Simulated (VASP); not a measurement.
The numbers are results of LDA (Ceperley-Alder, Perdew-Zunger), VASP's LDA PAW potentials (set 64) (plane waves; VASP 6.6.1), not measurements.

VASP ran on this input.

File KPOINTS:
```
Automatic mesh
0
Gamma
15 15 15
0 0 0
```

INCAR:
```
# general
SYSTEM  = YN
PREC    = Accurate
ENCUT   = 520
LREAL   = .FALSE.
LASPH   = .TRUE.

# electronic loop
EDIFF   = 1E-7
NELM    = 100
ALGO    = Normal
LMAXMIX = 4

# smearing
ISMEAR  = -5

# ions
ISIF    = 2

# output
LWAVE   = .FALSE.
LCHARG  = .TRUE.
LORBIT  = 11
NEDOS   = 601
```

### POSCAR
```
YN
1
    0.0000000000     2.4111855925     2.4111855925
    2.4111855925     0.0000000000     2.4111855925
    2.4111855925     2.4111855925     0.0000000000
Y N
1 1
Direct
  0.0000000000   0.0000000000   0.0000000000
  0.5000000000   0.5000000000   0.5000000000
```

POTCAR, in this order: Y_sv N (LDA.64 set). Program: vasp_std.

Output

OSZICAR:
```
       N       E                     dE             d eps       ncg     rms          rms(c)
DAV:   1     0.553319271485E+02    0.55332E+02   -0.87992E+03  2888   0.135E+03
DAV:   2    -0.204247558642E+02   -0.75757E+02   -0.69972E+02  3884   0.250E+02
DAV:   3    -0.234514732745E+02   -0.30267E+01   -0.30032E+01  3728   0.439E+01
DAV:   4    -0.235354913359E+02   -0.84018E-01   -0.83923E-01  3784   0.683E+00
DAV:   5    -0.235374377127E+02   -0.19464E-02   -0.19463E-02  3656   0.861E-01    0.349E+01
DAV:   6    -0.201571100785E+02    0.33803E+01   -0.17892E+01  3248   0.309E+01    0.361E+01
DAV:   7    -0.199294870539E+02    0.22762E+00   -0.12772E+00  3648   0.845E+00    0.256E+01
DAV:   8    -0.198967954870E+02    0.32692E-01   -0.27377E-01  3428   0.463E+00    0.752E+00
DAV:   9    -0.198877704495E+02    0.90250E-02   -0.34306E-02  3440   0.161E+00    0.743E-01
DAV:  10    -0.198878562259E+02   -0.85776E-04   -0.70700E-04  3592   0.247E-01    0.601E-01
DAV:  11    -0.198879337936E+02   -0.77568E-04   -0.41258E-04  3252   0.224E-01    0.797E-02
DAV:  12    -0.198879313249E+02    0.24687E-05   -0.15370E-05  3736   0.369E-02    0.457E-02
DAV:  13    -0.198879310743E+02    0.25056E-06   -0.23300E-06  4080   0.108E-02    0.150E-02
DAV:  14    -0.198879310729E+02    0.13847E-08   -0.40964E-07  3296   0.549E-03
   1 F= -.19887931E+02 E0= -.19887931E+02  d E =0.000000E+00
```

### OUTCAR
```
------------------------ aborting loop because EDIFF is reached ----------------------------------------
  FORCE on cell =-STRESS in cart. coord.  units (eV):
  Direction    XX          YY          ZZ          XY          YZ          ZX
  --------------------------------------------------------------------------------------
  Total       -0.0207391     -0.0207391     -0.0207391      0.0000000      0.0000000      0.0000000
  in kB       -1.1851618     -1.1851618     -1.1851618      0.0000000      0.0000000      0.0000000
  external PRESSURE =      -1.1851618 kB  Pullay stress =       0.0000000 kB
  volume of cell :       28.04
      direct lattice vectors                 reciprocal lattice vectors
     0.000000000  2.411185592  2.411185592    -0.207366866  0.207366866  0.207366866
     2.411185592  0.000000000  2.411185592     0.207366866 -0.207366866  0.207366866
     2.411185592  2.411185592  0.000000000     0.207366866  0.207366866 -0.207366866
 POSITION                                       TOTAL-FORCE (eV/Angst)
 -----------------------------------------------------------------------------------
      0.00000      0.00000      0.00000         0.000000     -0.000000      0.000000
      2.41119      2.41119      2.41119        -0.000000      0.000000     -0.000000
 -----------------------------------------------------------------------------------
    total drift:                                0.000000      0.000000      0.000000
  FREE ENERGIE OF THE ION-ELECTRON SYSTEM (eV)
  ---------------------------------------------------
  free  energy   TOTEN  =       -19.8879310729 eV

  energy  without entropy=      -19.8879310729  energy(sigma->0) =      -19.88793107

 total charge

# of ion       s       p       d       f       tot
--------------------------------------------------
    1        2.206   6.605   1.147   0.103  10.062
    2        1.234   2.402   0.000   0.000   3.636
--------------------------------------------------
tot          3.440   9.007   1.147   0.103  13.698
```
(Selected blocks of OUTCAR.)

The compound is YN in the rock salt structure. It was relaxed first.
